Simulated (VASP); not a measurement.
VASP runs on CuZn (space group Pm-3m) share one base input (PBE GGA, plane waves, VASP's PBE PAW potentials (set 64)) and change the settings named in each case.

**KPOINTS**
```
Automatic mesh
0
Gamma
11 11 11
0 0 0
```

**POSCAR**
```
CuZn
1.0
  2.9028000000   0.0000000000   0.0000000000
  0.0000000000   2.9028000000   0.0000000000
  0.0000000000   0.0000000000   2.9028000000
Zn Cu
1 1
Cartesian
  1.4514000000   1.4514000000   1.4514000000
  0.0000000000   0.0000000000   0.0000000000
```

INCAR:
```
! general
SYSTEM   =  CuZn
PREC     =  Accurate
ENCUT    =  300
LREAL    =  .FALSE.
LASPH    =  .TRUE.

! electronic loop
EDIFF    =  1E-6
NELM     =  100
ALGO     =  Normal
LMAXMIX  =  4

! smearing
ISMEAR   =  1
SIGMA    =  0.136

! functional
GGA      =  PE

! ions
ISIF     =  2

! output
LWAVE    =  .FALSE.
LCHARG   =  .FALSE.
```

POTCAR, in this order: Zn Cu (PBE.64 set). Program: vasp_std.

| change | pressure (GPa) | −TS (eV) |
|---|---|---|
| base run | 7.20 | 0.0001 |
| NBANDS = 76 | 7.11 | 0.0001 |
| ISPIN = 2, MAGMOM = 0.0 0.25 | 6.89 | 0.0001 |
| ENCUT = 525 | ? | 0.0001 |
| ISMEAR = 0, SIGMA = 0.1 | 7.22 | -0.0023 |

Q: Some entries are withheld; supply them.

A: 
- ENCUT = 525, pressure (GPa): 8.79

Energies of different potentials or functionals have different zeros.  The base run's pressure lies -1.59 GPa from that at 525 eV (mostly Pulay error). The runs with NBANDS = 76 and ISPIN = 2 have the base run's energy to within 0.000001 eV, so their shifts in pressure are noise from the incompletely converged density, not an effect of magnetism or of the added bands.

Left out are runs that ran out of time, are held back, or changed the cell or the kind of run, fixed moments of cells without a moment, rows past the twelfth, gaps on odd meshes, pressures of charged cells and columns that move by less than the noise.

The structure is a typed CuZn crystal. The cell was not relaxed at this level, its lattice was scaled by up to 2.5 %.
